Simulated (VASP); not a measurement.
A run of VASP 6.6.1 is set up as follows.

The input INCAR:

```
SYSTEM = LuB3H12
ALGO     = Fast           ! electronic algorithm
EDIFF    = 1E-7           ! SCF threshold, eV
ENCUT    = 520            ! plane-wave cutoff, eV
GGA      = PE             ! functional
GGA_COMPAT= .FALSE.      
ISIF     = 2              ! what is computed and relaxed
ISMEAR   = 0              ! smearing method
LASPH    = .TRUE.         ! aspherical terms in the spheres
LCHARG   = .FALSE.        ! write CHGCAR
LORBIT   = 11             ! projections on sites
LORBMOM  = .TRUE.       
LREAL    = Auto         
LSORBIT  = .TRUE.         ! spin-orbit coupling
LWAVE    = .FALSE.        ! write WAVECAR
MAGMOM   = 0 0 0 0 0 0 0 0 0 0 0 0 0 0 0 0 0 0 0 0 0 0 0 0 0 0 0 0 0 0 0 0 0 0 0 0 0 0 0 0 0 0 0 0 0 0 0 0 ! initial moments
NBANDS   = 72             ! bands
NELM     = 150            ! most SCF steps
PREC     = Accurate       ! precision mode
SIGMA    = 0.01           ! smearing width, eV
```

File KPOINTS:

```
k-points
0
G
  1 1 1
  0 0 0
```

Contents of POSCAR:

```
LuB3H12
1.0
   14.5900000000      0.0000000000      0.0000000000
    0.0000000000     15.2400000000      0.0000000000
    0.0000000000      0.0000000000     11.0100000000
Lu B H
1 3 12
Direct
    0.4446819700      0.4992578700      0.5000681200
    0.6088149400      0.5004783500      0.5000681200
    0.3615119900      0.6347290000      0.5000681200
    0.3637196700      0.3625669300      0.5000681200
    0.6917587400      0.4975269000      0.5000681200
    0.5737258400      0.4622060400      0.5914159900
    0.5737258400      0.4622060400      0.4087193500
    0.5767676500      0.5768707300      0.5000681200
    0.3227100800      0.7049724400      0.5000681200
    0.4136778600      0.6247729700      0.5914159900
    0.4136778600      0.6247729700      0.4087193500
    0.3084304300      0.5699619400      0.5000681200
    0.3195771100      0.2952755900      0.5000681200
    0.3466422200      0.4107952800      0.5914159900
    0.3466422200      0.4107952800      0.4087193500
    0.4488485300      0.3509416000      0.5000681200
```

Potentials or basis: VASP PAW PBE potentials, release 64 (Lu, B, H).

Run with:

```bash
$ cat potpaw_PBE.64/Lu/POTCAR potpaw_PBE.64/B/POTCAR potpaw_PBE.64/H/POTCAR > POTCAR
$ mpirun -np 1 vasp_ncl > vasp.out
```

(1) Estimate the largest force.

(2) Predict the net moment.

Results:

(1) 0.363 eV/Å.

(2) 0.00 μB per cell.

Run time: the PBE single point with spin-orbit coupling behind this (16 atoms in its input) took 28 min on one MPI rank of Intel Xeon 6975P-C (Granite Rapids). The host was shared with other jobs, which can slow a run.
